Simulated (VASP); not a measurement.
# Li3C8 (P6/mmm) in VASP: further runs

The runs below take Li3C8 through relaxation of cell and atoms, single point, with PBE.

Everything below comes from runs of VASP 6.6.1. Logs are shortened: lines on timing, memory, paths and dates and some standing lists are left out, and cuts for length are marked.

## (1) The crystal as given

The structure is hexagonal, space group P6/mmm (No. 191). The conventional cell has a = 4.912 Å, b = 4.912 Å, c = 2.481 Å, α = 90.00°, β = 90.00°, γ = 120.00°. Li (site symmetry mmm) is surrounded by 12 C at 1.88 Å. C (site symmetry -6m2) has 3 C at 1.42 Å as nearest neighbours. C (site symmetry mm2) has 3 C at 1.42 Å as nearest neighbours.

The cell was built by a generator and needn't be a form met in nature.

## (2) Relaxation of cell and atoms, PBE

INCAR

```
SYSTEM = Li3C8
PREC     = Accurate       ! precision mode
ENCUT    = 600            ! plane-wave cutoff, eV
EDIFF    = 1E-6           ! SCF threshold, eV
ISMEAR   = 0              ! smearing method
SIGMA    = 0.1            ! smearing width, eV
LREAL    = .FALSE.        ! projectors in reciprocal space
LASPH    = .TRUE.         ! aspherical terms in the spheres
NELM     = 100            ! most SCF steps
ALGO     = Normal         ! electronic algorithm
ISIF     = 3              ! what is computed and relaxed
LWAVE    = .FALSE.        ! write WAVECAR
LCHARG   = .FALSE.        ! write CHGCAR
GGA      = PE             ! functional
IBRION   = 2              ! ionic algorithm
NSW      = 90             ! ionic steps
EDIFFG   = -0.04          ! ionic threshold
```

KPOINTS

```
regular mesh
0
G
  6 6 8
  0 0 0
```

POSCAR

```
Li3C8
1.0
    4.9120360200      0.0000000000      0.0000000000
   -2.4560180100      4.2539479800      0.0000000000
    0.0000000000      0.0000000000      2.4809523900
Li C
3 8
Direct
    0.5000000000      0.5000000000      0.5000000000
    0.0000000000      0.5000000000      0.5000000000
    0.5000000000      0.0000000000      0.5000000000
    0.3333333300      0.6666666700      0.0000000000
    0.3333333300      0.1666666700      0.0000000000
    0.8333333300      0.6666666700      0.0000000000
    0.8333333300      0.1666666700      0.0000000000
    0.1666666700      0.8333333300      0.0000000000
    0.1666666700      0.3333333300      0.0000000000
    0.6666666700      0.8333333300      0.0000000000
    0.6666666700      0.3333333300      0.0000000000
```

Potentials or basis: VASP PAW PBE potentials, release 64 (Li_sv, C).

Command:

```
$ cat potpaw_PBE.64/Li_sv/POTCAR potpaw_PBE.64/C/POTCAR > POTCAR
$ mpirun -np 1 vasp_std > vasp.out
```

OUTCAR:

```text
SYSTEM = Li3C8
   PREC = Accurate
   ENCUT = 600
   EDIFF = 1E-6
   ISMEAR = 0
   LREAL = .FALSE.
   LASPH = .TRUE.
   NELM = 100
   ISIF = 3
   GGA = PE
   IBRION = 2
   NSW = 90
   EDIFFG = -0.04

 ion  position               nearest neighbor table
   1  0.500  0.500  0.500-   6 1.88   9 1.88   6 1.88   9 1.88   5 1.88   5 1.88  10 1.88  10 1.88
                            11 1.88   4 1.88   4 1.88  11 1.88   2 2.46   2 2.46   3 2.46   3 2.46
   2  0.000  0.500  0.500-   4 1.88  11 1.88   4 1.88  11 1.88   8 1.88   7 1.88   8 1.88   7 1.88
                             6 1.88   9 1.88   9 1.88   6 1.88   1 2.46   1 2.46   3 2.46   3 2.46
   3  0.500  0.000  0.500-   7 1.88   8 1.88   7 1.88   8 1.88   4 1.88   4 1.88  11 1.88  11 1.88
                             5 1.88  10 1.88  10 1.88   5 1.88   1 2.46   2 2.46   1 2.46   2 2.46
   4  0.333  0.667  0.000-   8 1.42  10 1.42   9 1.42   2 1.88   2 1.88   3 1.88   3 1.88   1 1.88
                             1 1.88
   5  0.333  0.167  0.000-   9 1.42  11 1.42   8 1.42   1 1.88   1 1.88   3 1.88   3 1.88
   6  0.833  0.667  0.000-  10 1.42   8 1.42  11 1.42   1 1.88   1 1.88   2 1.88   2 1.88
   7  0.833  0.167  0.000-  11 1.42   9 1.42  10 1.42   3 1.88   3 1.88   2 1.88   2 1.88
   8  0.167  0.833  0.000-   4 1.42   6 1.42   5 1.42   3 1.88   3 1.88   2 1.88   2 1.88
   9  0.167  0.333  0.000-   5 1.42   7 1.42   4 1.42   1 1.88   1 1.88   2 1.88   2 1.88
  10  0.667  0.833  0.000-   6 1.42   4 1.42   7 1.42   1 1.88   1 1.88   3 1.88   3 1.88
  11  0.667  0.333  0.000-   7 1.42   5 1.42   6 1.42   2 1.88   2 1.88   3 1.88   3 1.88   1 1.88
                             1 1.88

  LATTYP: Found a hexagonal cell.
 ALAT       =     4.9120360200
 C/A-ratio  =     0.5050761802

  Lattice vectors:

 A1 = (   4.9120360200,   0.0000000000,   0.0000000000)
 A2 = (  -2.4560180100,   4.2539479800,   0.0000000000)
 A3 = (   0.0000000000,   0.0000000000,   2.4809523900)

Analysis of symmetry for initial positions (statically):
=====================================================================
 Subroutine PRICEL returns:
 Original cell was already a primitive cell.

 Routine SETGRP: Setting up the symmetry group for a
 hexagonal supercell.

 Subroutine GETGRP returns: Found 24 space group operations
 (whereof 24 operations were pure point group operations)
 out of a pool of 24 trial point group operations.

The static configuration has the point symmetry D_6h.

Analysis of symmetry for dynamics (positions and initial velocities):
=====================================================================
 Subroutine PRICEL returns:
 Original cell was already a primitive cell.

 Routine SETGRP: Setting up the symmetry group for a
 hexagonal supercell.

 Subroutine GETGRP returns: Found 24 space group operations
 (whereof 24 operations were pure point group operations)
 out of a pool of 24 trial point group operations.

The dynamic configuration has the point symmetry D_6h.

 Subroutine INISYM returns: Found 24 space group operations
 (whereof 24 operations are pure point group operations),
 and found     1 'primitive' translations
[... 121 lines left out ...]
   POTIM  = 0.5000    time-step for ionic-motion
   TEBEG  =    0.0;   TEEND  =   0.0 temperature during run
   PSTRESS=    0.0 pullay stress
   NELECT =      41.0000    total number of electrons
   NUPDOWN=      -1.0000    fix difference up-down
   EMIN   =  10.00;   EMAX   =-10.00  energy-range for DOS
   EFERMI =   0.00;   METHOD = LEGACY
   ISMEAR =     0;   SIGMA  =   0.10  broadening in eV -4-tet -1-fermi 0-gaus
   EFERMI_NEDOS =   21; number of points for ismear=-14 and -15
   IALGO  =     38    algorithm
   IMIX   =      4    mixing-type and parameters
     AMIX     =   0.40;   BMIX     =  1.00
     AMIX_MAG =   1.60;   BMIX_MAG =  1.00
  volume/ion in A,a.u.               =       4.71        31.80
  Fermi-wavevector in a.u.,A,eV,Ry     =   1.513952  2.860954 31.185237  2.292050
  Thomas-Fermi vector in A             =   2.623674
   LORBIT       =      0    0 simple, 1 ext, 2 COOP (PROOUT), +10 PAW based schemes
   GGA     = PE    functional components
   LHFCALC =     F    Hartree Fock is set to
   AEXX    =    0.0000 exact exchange contribution
   IVDW    =     0    specifies the selected vdW correction
   LEPSILON=     F    determine dielectric tensor
   LRPA    =     F    only Hartree local field effects (RPA)
 conjugate gradient relaxation of ions
 non-spin polarized calculation
 Gauss-broadening in eV      SIGMA  =   0.10
  energy-cutoff  :      600.00
  volume of cell :       51.84
 maximum number of plane-waves:      1754
 NGX is ok and might be reduce to    40
   NGX = 19   NGY = 19   NGZ =  9

--------------------------------------- Ionic step        1  -------------------------------------------

 number of electron      41.0000016 magnetization

 Free energy of the ion-electron system (eV)
  ---------------------------------------------------
  ext. energy  EPLUGINS =         0.00000000
  ---------------------------------------------------
  free energy    TOTEN  =       -69.07516505 eV

  energy without entropy =      -69.06821990  energy(sigma->0) =      -69.07169248

 E-fermi :  13.2314     XC(G=0): -13.5592

 val. band max:       13.1624446408   @ k =   0.3333   0.1667   0.1250
 cond. band min:      13.3221639739   @ k =   0.3333   0.3333   0.0000
 fundamental gap:      0.1597193331
 Fermi energy:        13.2313597711

 k-point     1 :       0.0000    0.0000    0.0000
  band No.  band energies     occupation
      1     -35.1417      2.00000
      2     -34.9746      2.00000
      3     -34.9746      2.00000
      4      -9.9529      2.00000
      5      -6.2646      2.00000
      6      -5.4027      2.00000
[... 815 lines left out ...]
  FREE ENERGIE OF THE ION-ELECTRON SYSTEM (eV)
  ---------------------------------------------------
  free  energy   TOTEN  =       -75.2078231762 eV

  energy  without entropy=      -75.2043295171  energy(sigma->0) =      -75.20607635

[... ionic steps 4 to 7 ...]

--------------------------------------- Ionic step        8  -------------------------------------------

 number of electron      41.0000065 magnetization

------------------------ aborting loop because EDIFF is reached ----------------------------------------
[... 85 lines left out ...]
--------------------------------------- Ionic step       10  -------------------------------------------

 number of electron      41.0000065 magnetization

 Free energy of the ion-electron system (eV)
  ---------------------------------------------------
  ext. energy  EPLUGINS =         0.00000000
  ---------------------------------------------------
  free energy    TOTEN  =       -77.95528699 eV

  energy without entropy =      -77.94634203  energy(sigma->0) =      -77.95081451

 E-fermi :   8.6722     XC(G=0): -11.3832

 val. band max:        8.6536249821   @ k =   0.1667   0.1667   0.3750
 cond. band min:       8.6745892984   @ k =   0.3333   0.0000   0.1250
 fundamental gap:      0.0209643163
 Fermi energy:         8.6722217058

 k-point     1 :       0.0000    0.0000    0.0000
  band No.  band energies     occupation
      1     -39.3216      2.00000
      2     -39.2509      2.00000
      3     -39.2509      2.00000
      4     -12.4868      2.00000
      5      -7.9770      2.00000
      6      -7.6310      2.00000
[... 725 lines left out ...]
  FREE ENERGIE OF THE ION-ELECTRON SYSTEM (eV)
  ---------------------------------------------------
  free  energy   TOTEN  =       -77.9552869866 eV

  energy  without entropy=      -77.9463420307  energy(sigma->0) =      -77.95081451

 reached required accuracy - stopping structural energy minimisation
```

OSZICAR:

```text
N       E                     dE             d eps       ncg     rms          rms(c)
DAV:   1     0.254714941313E+03    0.25471E+03   -0.23929E+04  1820   0.190E+03
DAV:   2    -0.510027254557E+02   -0.30572E+03   -0.29794E+03  2202   0.431E+02
DAV:   3    -0.728140814871E+02   -0.21811E+02   -0.21685E+02  3212   0.909E+01
[... 94 lines left out ...]
DAV:   1    -0.779552750664E+02   -0.12066E-02   -0.13857E-01  1844   0.232E+00    0.957E-02
DAV:   2    -0.779553749427E+02   -0.99876E-04   -0.30556E-03  2414   0.356E-01    0.622E-02
DAV:   3    -0.779552921324E+02    0.82810E-04   -0.44599E-04  2346   0.137E-01    0.195E-02
DAV:   4    -0.779552873502E+02    0.47822E-05   -0.10370E-04  2304   0.577E-02    0.135E-02
DAV:   5    -0.779552869866E+02    0.36356E-06   -0.72201E-06  2410   0.157E-02
  10 F= -.77955287E+02 E0= -.77950815E+02  d E =-.882787E-03
```

Run time: 4.6 min. Hardware: 1 thread of Intel Xeon Platinum 8488C (Sapphire Rapids), shared host; peak memory 0.19 GiB.

Results:

| Property | Result |
| --- | --- |
| Free energy | -77.9553 eV |
| Relaxed volume | 6.96 Å³/atom |
| Relaxed cell | a = 5.096 Å, b = 5.096 Å, c = 3.402 Å, α = 90.00°, β = 90.00°, γ = 120.00° |
| Space group after relaxing (to 0.05 Å) | P6/mmm (No. 191) |
| Energy gained by relaxing | 807.3 meV/atom |
| Ionic steps | 10 |
| Pressure after relaxing | 0.0 GPa |
| Band gap on the k mesh | none (metal or under the smearing width) |

Step by step:
| step | energy change (eV) | largest force (eV/Å) | pressure (GPa) | volume (Å³) |
| --- | --- | --- | --- | --- |
| 1 | 0.0000 | 1.5036 | 113.06 | 51.84 |
| 2 | -5.3684 | 1.3679 | -31.37 | 80.74 |
| 3 | -6.1327 | 1.2226 | -8.16 | 70.77 |
| 4 | -8.7521 | 0.2136 | 5.86 | 73.32 |
| 5 | -8.7955 | 0.1925 | 10.25 | 73.70 |
| 6 | -8.8024 | 0.1094 | 9.35 | 73.63 |
| 7 | -8.8547 | 0.1285 | -4.95 | 78.22 |
| 8 | -8.8792 | 0.1207 | -0.04 | 76.52 |
| 9 | -8.8789 | 0.1422 | 0.04 | 76.54 |
| 10 | -8.8801 | 0.0005 | -0.01 | 76.53 |

Final structure:
```xyz
11
Lattice="5.0964 0.0000 0.0000 -2.5482 4.4136 0.0000 0.0000 0.0000 3.4025" Properties=species:S:1:pos:R:3 pbc="T T T"
Li    1.2741    2.2068    1.7012
Li   -1.2741    2.2068    1.7012
Li    2.5482    0.0000    1.7012
C     0.0000    2.9424    0.0000
C     1.2663    0.7311    0.0000
C     2.5482    2.9514    0.0000
C     3.8301    0.7311    3.4025
C    -1.2819    3.6825    0.0000
C     0.0000    1.4622    0.0000
C     1.2819    3.6825    0.0000
C     2.5482    1.4712    0.0000
```

Caveat: the cutoff is under 1.25 times the usual one of these potentials, so pressure, stress and relaxed cells hold a basis-set (Pulay) error; the volume moved by over 15 % at a fixed basis, so the end points are rough.

## (3) Single point, PBE

INCAR

```
ALGO = Normal
EDIFF = 1E-7
ENCUT = 520
GGA = PE
ISIF = 2
ISMEAR = 0
LASPH = T
LCHARG = T
LELF = T
LREAL = F
LVHAR = T
LWAVE = F
NBANDS = 32
NELM = 100
PREC = Accurate
SIGMA = 0.1
```

KPOINTS

```
k-points
0
Gamma
  6 6 8
```

POSCAR is that of step 2.

Potentials or basis: VASP PAW PBE potentials, release 64 (Li_sv, C).

Command:

```
$ cat potpaw_PBE.64/Li_sv/POTCAR potpaw_PBE.64/C/POTCAR > POTCAR
$ mpirun -np 1 vasp_std > vasp.out
```

It took 58 s on 1 thread of Intel Xeon Platinum 8488C (Sapphire Rapids), shared host; peak memory 0.18 GiB.

The run converged. Its results:

```yaml
Free_energy: -69.0441 eV
Largest_force: 1.505 eV/Å
Band_gap_on_the_k_mesh: none (metal or under the smearing width)
```

Forces on the atoms (eV/Å):
```
Li   0.000  0.000  0.000
Li   0.000  0.000  0.000
Li   0.000  0.000  0.000
C    0.000  0.000  0.000
C   -1.304 -0.753  0.000
C    0.000  1.505  0.000
C    1.304 -0.753  0.000
C   -1.304  0.753  0.000
C    0.000 -1.505  0.000
C    1.304  0.753  0.000
C    0.000  0.000  0.000
```

Levels at points of the mesh, in eV from the Fermi level:
```
           k point  band 18  band 19  band 20  band 21  band 22  band 23  band 24  band 25
(0.00, 0.00, 0.00)    -1.93    -1.93     1.64     1.64     2.18     2.55     2.88     2.88
(0.50, 0.00, 0.00)    -2.60    -2.35     2.71     2.78     2.85     3.10     6.70     6.82
(0.00, 0.00, 0.50)    -5.67    -5.67    -4.29    -3.28    -3.28     4.20     4.20     5.12
(0.50, 0.00, 0.50)    -7.94    -7.66    -4.06    -3.72     1.46     1.47     4.68     5.31
```

Caveat: the cutoff is under 1.25 times the usual one of these potentials, so pressure, stress and relaxed cells hold a basis-set (Pulay) error; the pressure on the cell as given is tens of GPa; forces of over 1 eV/Å show positions far from the minimum, so gaps and moduli don't describe the material at rest.
